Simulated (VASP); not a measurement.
All values below come from PBE GGA, VASP's PBE PAW potentials (set 64) (plane waves; VASP 6.6.1).

Input for VASP

File POSCAR:
```
CsSnI3
1
   10.3549830000     0.0000000000     0.0000000000
    0.0000000000     4.6732450000     0.0000000000
    0.0000000000     0.0000000000    17.5532110000
Cs Sn I
4 4 12
Direct
  0.5841500000   0.2500000000   0.1699000000
  0.4158500000   0.7500000000   0.8301000000
  0.9158500000   0.7500000000   0.6699000000
  0.0841500000   0.2500000000   0.3301000000
  0.8413600000   0.2500000000   0.9381000000
  0.1586400000   0.7500000000   0.0619000000
  0.6586400000   0.7500000000   0.4381000000
  0.3413600000   0.2500000000   0.5619000000
  0.5268500000   0.7500000000   0.6156000000
  0.4731500000   0.2500000000   0.3844000000
  0.9731500000   0.2500000000   0.1156000000
  0.0268500000   0.7500000000   0.8844000000
  0.7940100000   0.7500000000   0.2913600000
  0.2059900000   0.2500000000   0.7086400000
  0.7059900000   0.2500000000   0.7913600000
  0.2940100000   0.7500000000   0.2086400000
  0.6661100000   0.7500000000   0.9986300000
  0.3338900000   0.2500000000   0.0013700000
  0.8338900000   0.2500000000   0.4986300000
  0.1661100000   0.7500000000   0.5013700000
```

**INCAR**
```
NELM  =  100
ISIF  =  2
LCHARG  =  .False.
LASPH  =  .True.
SIGMA  =  0.01
EDIFF  =  1E-6
ENCUT  =  300
LREAL  =  Auto   ! projection in real space or not
ISMEAR  =  0
ALGO  =  Normal
GGA  =  PE
SYSTEM  =  CsSnI3
PREC  =  Accurate
LWAVE  =  .False.
LMAXMIX  =  4   ! l cut-off of mixed one-centre charges
```

File KPOINTS:
```
Automatic mesh
0
Gamma
2 3 1
0 0 0
```

POTCAR, in this order: Cs_sv Sn_d I (PBE.64 set). Program: vasp_std.

The run wrote:

File OUTCAR:
```
 ion  position               nearest neighbor table
   1  0.584  0.250  0.170-
   2  0.416  0.750  0.830-
   3  0.916  0.750  0.670-
   4  0.084  0.250  0.330-
   5  0.841  0.250  0.938-  15 2.93  17 3.14  17 3.14  12 3.17  12 3.17  11 3.40
   6  0.159  0.750  0.062-  16 2.93  18 3.14  18 3.14  11 3.17  11 3.17  12 3.40
   7  0.659  0.750  0.438-  13 2.93  19 3.14  19 3.14  10 3.17  10 3.17   9 3.40
   8  0.341  0.250  0.562-  14 2.93  20 3.14  20 3.14   9 3.17   9 3.17  10 3.40
   9  0.527  0.750  0.616-   8 3.17   8 3.17   7 3.40
  10  0.473  0.250  0.384-   7 3.17   7 3.17   8 3.40
  11  0.973  0.250  0.116-   6 3.17   6 3.17   5 3.40
  12  0.027  0.750  0.884-   5 3.17   5 3.17   6 3.40
  13  0.794  0.750  0.291-   7 2.93
  14  0.206  0.250  0.709-   8 2.93
  15  0.706  0.250  0.791-   5 2.93
  16  0.294  0.750  0.209-   6 2.93
  17  0.666  0.750  0.999-   5 3.14   5 3.14
  18  0.334  0.250  0.001-   6 3.14   6 3.14
  19  0.834  0.250  0.499-   7 3.14   7 3.14
  20  0.166  0.750  0.501-   8 3.14   8 3.14
  LATTYP: Found a simple orthorhombic cell.
 ALAT       =     4.6732450000
 B/A-ratio  =     2.2158014399
 C/A-ratio  =     3.7561075869
...
```

### OSZICAR
```
       N       E                     dE             d eps       ncg     rms          rms(c)
DAV:   1     0.129728242276E+04    0.12973E+04   -0.53910E+04   920   0.106E+03
DAV:   2     0.127474454218E+03   -0.11698E+04   -0.11239E+04   984   0.272E+02
DAV:   3    -0.476275976698E+02   -0.17510E+03   -0.17320E+03   991   0.128E+02
DAV:   4    -0.564439168991E+02   -0.88163E+01   -0.87674E+01   960   0.338E+01
DAV:   5    -0.568099710351E+02   -0.36605E+00   -0.36562E+00  1096   0.660E+00    0.858E+00
DAV:   6    -0.558336732670E+02    0.97630E+00   -0.13818E+00  1088   0.369E+00    0.602E+00
DAV:   7    -0.558237981605E+02    0.98751E-02   -0.15499E+00  1016   0.289E+00    0.191E+00
DAV:   8    -0.558138246326E+02    0.99735E-02   -0.27517E-01   968   0.161E+00    0.137E+00
DAV:   9    -0.558157070801E+02   -0.18824E-02   -0.17919E-02  1024   0.382E-01    0.840E-01
DAV:  10    -0.558173466989E+02   -0.16396E-02   -0.77526E-03   992   0.207E-01    0.194E-01
DAV:  11    -0.558177478071E+02   -0.40111E-03   -0.95526E-04  1008   0.873E-02    0.132E-01
DAV:  12    -0.558178761436E+02   -0.12834E-03   -0.12533E-04  1120   0.371E-02    0.865E-02
DAV:  13    -0.558179894027E+02   -0.11326E-03   -0.26006E-04  1088   0.429E-02    0.410E-02
DAV:  14    -0.558180120618E+02   -0.22659E-04   -0.75048E-05   888   0.212E-02    0.487E-02
DAV:  15    -0.558180083417E+02    0.37201E-05   -0.11863E-05   848   0.103E-02    0.187E-02
DAV:  16    -0.558180085429E+02   -0.20113E-06   -0.62289E-06   792   0.534E-03
   1 F= -.55818009E+02 E0= -.55818009E+02  d E =-.895688E-19
```

OUTCAR:
```
------------------------ aborting loop because EDIFF is reached ----------------------------------------
  FORCE on cell =-STRESS in cart. coord.  units (eV):
  Direction    XX          YY          ZZ          XY          YZ          ZX
  --------------------------------------------------------------------------------------
  Total       10.1753377     10.0328080     10.4224374     -0.0000000      0.0000000      0.0000000
  in kB       19.1926480     18.9238097     19.6587257     -0.0000000      0.0000000      0.0000000
  external PRESSURE =      19.2583945 kB  Pullay stress =       0.0000000 kB
  volume of cell :      849.42
      direct lattice vectors                 reciprocal lattice vectors
    10.354983000  0.000000000  0.000000000     0.096571863  0.000000000  0.000000000
     0.000000000  4.673245000  0.000000000     0.000000000  0.213984073  0.000000000
     0.000000000  0.000000000 17.553211000     0.000000000  0.000000000  0.056969634
 POSITION                                       TOTAL-FORCE (eV/Angst)
 -----------------------------------------------------------------------------------
      6.04886      1.16831      2.98229         0.009092      0.000000     -0.007383
      4.30612      3.50493     14.57092        -0.009092      0.000000      0.007383
      9.48361      3.50493     11.75890        -0.009092      0.000000     -0.007383
      0.87137      1.16831      5.79431         0.009092     -0.000000      0.007383
      8.71227      1.16831     16.46667         0.171320      0.000000      0.232806
      1.64271      3.50493      1.08654        -0.171320     -0.000000     -0.232806
      6.82021      3.50493      7.69006        -0.171320      0.000000      0.232806
      3.53478      1.16831      9.86315         0.171320      0.000000     -0.232806
      5.45552      3.50493     10.80576         0.197774     -0.000000      0.146379
      4.89946      1.16831      6.74745        -0.197774      0.000000     -0.146379
     10.07695      1.16831      2.02915        -0.197774      0.000000      0.146379
      0.27803      3.50493     15.52406         0.197774     -0.000000     -0.146379
      8.22196      3.50493      5.11430         0.183023      0.000000     -0.308047
      2.13302      1.16831     12.43891        -0.183023     -0.000000      0.308047
      7.31051      1.16831     13.89091        -0.183023      0.000000     -0.308047
      3.04447      3.50493      3.66230         0.183023     -0.000000      0.308047
      6.89756      3.50493     17.52916        -0.211801     -0.000000      0.129543
      3.45743      1.16831      0.02405         0.211801      0.000000     -0.129543
      8.63492      1.16831      8.75256         0.211801      0.000000      0.129543
      1.72007      3.50493      8.80065        -0.211801      0.000000     -0.129543
 -----------------------------------------------------------------------------------
    total drift:                               -0.000000      0.000000      0.000000
  FREE ENERGIE OF THE ION-ELECTRON SYSTEM (eV)
  ---------------------------------------------------
  free  energy   TOTEN  =       -55.8180085429 eV

  energy  without entropy=      -55.8180085429  energy(sigma->0) =      -55.81800854
```
(Selected blocks of OUTCAR.)

### OUTCAR
```
 val. band max:        2.6939562570   @ k =   0.0000   0.3333   0.0000

 cond. band min:       4.7040316706   @ k =   0.5000   0.0000   0.0000


 Fermi energy:         2.7552613400

 k-point     1 :       0.0000    0.0000    0.0000
  band No.  band energies     occupation
      1     -18.2620      2.00000
      2     -18.2618      2.00000
      3     -18.2600      2.00000
      4     -18.2597      2.00000
      5     -18.2515      2.00000
      6     -18.2515      2.00000
      7     -18.2510      2.00000
      8     -18.2509      2.00000
      9     -18.2509      2.00000
     10     -18.2507      2.00000
     11     -18.2504      2.00000
     12     -18.2503      2.00000
     13     -18.2410      2.00000
     14     -18.2409      2.00000
     15     -18.2391      2.00000
     16     -18.2390      2.00000
     17     -18.2364      2.00000
     18     -18.2363      2.00000
     19     -18.2354      2.00000
     20     -18.2351      2.00000
     21     -18.2231      2.00000
     22     -18.2231      2.00000
     23     -18.2208      2.00000
     24     -18.2207      2.00000
     25      -9.6921      2.00000
     26      -9.6561      2.00000
     27      -9.4705      2.00000
     28      -9.3876      2.00000
     29      -9.2421      2.00000
     30      -9.2277      2.00000
     31      -9.2202      2.00000
     32      -9.1841      2.00000
     33      -9.0966      2.00000
     34      -9.0472      2.00000
     35      -9.0245      2.00000
     36      -8.9437      2.00000
     37      -5.1528      2.00000
     38      -5.1502      2.00000
     39      -5.1399      2.00000
     40      -5.1262      2.00000
     41      -5.1112      2.00000
     42      -5.0664      2.00000
     43      -5.0371      2.00000
     44      -5.0334      2.00000
     45      -5.0300      2.00000
     46      -5.0288      2.00000
     47      -5.0183      2.00000
     48      -5.0153      2.00000
     49      -3.5411      2.00000
     50      -3.5251      2.00000
     51      -3.4887      2.00000
...
```

At this cut-off the stress carries a Pulay error, which pulls relaxed volumes low. Unless said otherwise, spin-orbit coupling is left out, though it shifts the bands of the heavy elements here.

The structure comes from a computed database's CsSnI3 entry; how it stands against other phases isn't given here. The cell was not relaxed at this level. The k-mesh is coarse (spacing up to 0.45 per Å, 2π included), so the numbers may not be converged in it.
